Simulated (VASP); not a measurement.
These are PBE GGA, VASP's PBE PAW potentials (set 64) (plane waves; VASP 6.6.1) values and carry that method's errors.

VASP input:

**INCAR**
```
ALGO = Normal
EDIFF = 1E-7
ENCUT = 520
GGA = PE
ICHARG = 11
ISMEAR = 0
LASPH = .True.
LCHARG = .False.
LMAXMIX = 6
LORBIT = 11
LREAL = .False.
LWAVE = .False.
NELM = 100
PREC = Accurate
SIGMA = 0.05
SYSTEM = CuAu
```

File POSCAR:
```
CuAu
1
    2.8388584038    -0.0000000000    -0.0000000000
   -0.0000000000     2.8388584038    -0.0000000000
    0.0000000000     0.0000000000     3.7250755699
Cu Au
1 1
Direct
  0.0000000000   0.0000000000   0.0000000000
  0.5000000000   0.5000000000   0.5000000000
```

**KPOINTS**
```
k-points along high-symmetry lines
10
Line-mode
Reciprocal
  0.000000   0.000000   0.000000 ! GAMMA
  0.000000   0.500000   0.000000 ! X

  0.000000   0.500000   0.000000 ! X
  0.500000   0.500000   0.000000 ! M

  0.500000   0.500000   0.000000 ! M
  0.000000   0.000000   0.000000 ! GAMMA

  0.000000   0.000000   0.000000 ! GAMMA
  0.000000   0.000000   0.500000 ! Z

  0.000000   0.000000   0.500000 ! Z
  0.000000   0.500000   0.500000 ! R

  0.000000   0.500000   0.500000 ! R
  0.500000   0.500000   0.500000 ! A

  0.500000   0.500000   0.500000 ! A
  0.000000   0.000000   0.500000 ! Z

  0.000000   0.500000   0.000000 ! X
  0.000000   0.500000   0.500000 ! R

  0.500000   0.500000   0.000000 ! M
  0.500000   0.500000   0.500000 ! A
```

POTCAR, in this order: Cu Au (PBE.64 set). Program: vasp_std. Read from the step before: CHGCAR.

Output

**OSZICAR**
```
       N       E                     dE             d eps       ncg     rms          rms(c)
DAV:   1     0.132205331720E+03    0.13221E+03   -0.11578E+04  2843   0.213E+03
DAV:   2    -0.140101955507E+01   -0.13361E+03   -0.12565E+03  2812   0.336E+02
DAV:   3    -0.614310982495E+01   -0.47421E+01   -0.46725E+01  3330   0.731E+01
DAV:   4    -0.620008950432E+01   -0.56980E-01   -0.56910E-01  3354   0.677E+00
DAV:   5    -0.620193567364E+01   -0.18462E-02   -0.18461E-02  3940   0.130E+00
DAV:   6    -0.620197294609E+01   -0.37272E-04   -0.37273E-04  3511   0.114E-01
DAV:   7    -0.620197370817E+01   -0.76208E-06   -0.76188E-06  3973   0.147E-02
DAV:   8    -0.620197372924E+01   -0.21075E-07   -0.20441E-07  2721   0.127E-03
   1 F= -.62019737E+01 E0= -.62011058E+01  d E =-.173582E-02
```

OUTCAR:
```
 val. band max:        8.0069366553   @ k =   0.0000   0.5000   0.2222

 cond. band min:       8.0431492900   @ k =   0.0000   0.5000   0.1667



 k-point     1 :       0.0000    0.0000    0.0000
  band No.  band energies     occupation
      1      -1.2011      2.00000
      2       1.9069      2.00000
      3       2.0653      2.00000
      4       4.3380      2.00000
      5       4.3380      2.00000
      6       5.3403      2.00000
      7       5.5660      2.00000
      8       6.2112      2.00000
      9       6.6331      2.00000
     10       6.8407      2.00000
     11       6.8407      2.00000
     12      10.4147      0.00000
     13      16.0164      0.00000
     14      18.1980      0.00000
     15      18.1980      0.00000

 k-point     2 :       0.0000    0.0556    0.0000
  band No.  band energies     occupation
      1      -1.1305      2.00000
      2       1.9437      2.00000
      3       2.1029      2.00000
      4       4.2952      2.00000
      5       4.3538      2.00000
      6       5.3097      2.00000
      7       5.5775      2.00000
      8       6.2081      2.00000
      9       6.6046      2.00000
     10       6.7334      2.00000
     11       6.8267      2.00000
     12      10.6178      0.00000
     13      15.9436      0.00000
     14      17.7703      0.00000
     15      18.3174      0.00000

 k-point     3 :       0.0000    0.1111    0.0000
  band No.  band energies     occupation
      1      -0.9228      2.00000
      2       2.0343      2.00000
      3       2.2313      2.00000
      4       4.1702      2.00000
      5       4.4005      2.00000
      6       5.2207      2.00000
      7       5.6072      2.00000
      8       6.2030      2.00000
      9       6.4806      2.00000
     10       6.5272      2.00000
     11       6.7855      2.00000
     12      11.1569      0.00000
     13      15.5581      0.00000
     14      16.9993      0.00000
     15      18.6665      0.00000

...
```

The density is held fixed in this step, so its total energy and stress have no physical meaning. Unless said otherwise, spin-orbit coupling is left out, though it shifts the bands of the heavy elements here.

The compound is CuAu in the L1_0 structure, a metal. The "val. band max" and "cond. band min" in the output are only sampled states on either side of the Fermi level, not the edges of a gap, and the occupations come from the points of the band path alone. It was relaxed first.
